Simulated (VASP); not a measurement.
```
Sn
1.0
    0.00000     3.32622     3.32622
    3.32622     0.00000     3.32622
    3.32622     3.32622     0.00000
Sn
2
Direct
  0.00000   0.00000   0.00000
  0.25000   0.25000   0.25000
```

The numbers are results of PBE GGA, VASP's PBE PAW potentials (set 64) (plane waves; VASP 6.6.1), not measurements. Numerical set-up: 480 eV cut-off, 10×10×10 Γ-centred mesh, first-order Methfessel-Paxton smearing of 0.10 eV, potentials Sn_d.

Energy and stress use the plane-wave basis of the starting cell.

**Question.** The ions, cell shape and volume at an external pressure of 20.0 GPa are relaxed. Predict the relaxed structure.

**Answer.** 
```
Sn
1.0
    0.00000     3.02824     3.02824
    3.02824     0.00000     3.02824
    3.02824     3.02824     0.00000
Sn
2
Direct
  0.00000   0.00000   0.00000
  0.25000   0.25000   0.25000
```
Space group Fd-3m (227), at a tolerance of 0.03 Å.

**Question.** How do energy and volume change from the first to the last step?

**Answer.** The energy (σ→0) changes by +428.3 meV/atom and the volume by -24.5 %, in 5 ionic steps.

The compound is Sn in the diamond structure, grey tin, stable below 13 °C at ambient pressure. This run relaxes it under an external pressure of 20 GPa, where real tin takes denser, metallic structures, so the compressed cell is hypothetical. Symmetry was kept, so distortions that lower it aren't found.
